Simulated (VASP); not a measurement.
```yaml
crystal:
  lattice:
    - [0.00000, 1.99104, 1.99104]
    - [1.99104, 0.00000, 1.99104]
    - [1.99104, 1.99104, 0.00000]
  atoms:
    - { symbol: Al, position: [0.00000, 0.00000, 0.00000] }
```

Level of theory: r2SCAN meta-GGA, VASP's PBE PAW potentials (set 64) (plane waves; VASP). Run with 480 eV cut-off, 18×18×18 Γ-centred mesh, first-order Methfessel-Paxton smearing of 0.10 eV, potentials Al.

Each row applies one change to this cell, which was relaxed at other settings and keeps the small stress of the first row; at a fixed cut-off the stress holds a Pulay part, so it need not integrate to ΔE exactly. Stress is in GPa, positive when the cell is compressed.

| change | ΔE (meV/atom) | σxx | σyy | σzz | largest shear component, with its sign (GPa) | largest force (eV/Å) |
|---|---|---|---|---|---|---|
| none | 0.0 | 0.32 | 0.32 | 0.32 | 0.00 | 0.000 |
| isotropic strain of +0.5 % | 0.6 | -1.03 | -1.03 | -1.03 | 0.00 | 0.000 |
| isotropic strain of -0.5 % | 1.5 | 1.79 | 1.79 | 1.79 | 0.00 | 0.000 |
| isotropic strain of +1.0 % | 3.2 | -2.30 | -2.30 | -2.30 | 0.00 | 0.000 |
| isotropic strain of -1.0 % | 5.1 | 3.36 | 3.36 | 3.36 | 0.00 | 0.000 |
| isotropic strain of +1.5 % | 7.6 | -3.46 | -3.46 | -3.46 | 0.00 | 0.000 |
| isotropic strain of -1.5 % | 11.1 | 5.06 | 5.06 | 5.06 | 0.00 | 0.000 |
| isotropic strain of +2.0 % | 13.7 | -4.54 | -4.54 | -4.54 | 0.00 | 0.000 |
| isotropic strain of -2.0 % | 19.6 | 6.88 | 6.88 | 6.88 | 0.00 | 0.000 |
| isotropic strain of +2.5 % | 21.6 | -5.53 | -5.53 | -5.53 | 0.00 | 0.000 |
| isotropic strain of -2.5 % | 30.6 | 8.83 | 8.83 | 8.83 | 0.00 | 0.000 |
| isotropic strain of +3.0 % | 31.0 | -6.42 | -6.42 | -6.42 | 0.00 | 0.000 |
| isotropic strain of -3.0 % | 44.4 | 10.92 | 10.92 | 10.92 | 0.00 | 0.000 |

Failed runs are left out, and for metals the shear rows, which the mesh's noise covers.

The compound is Al in the fcc structure.
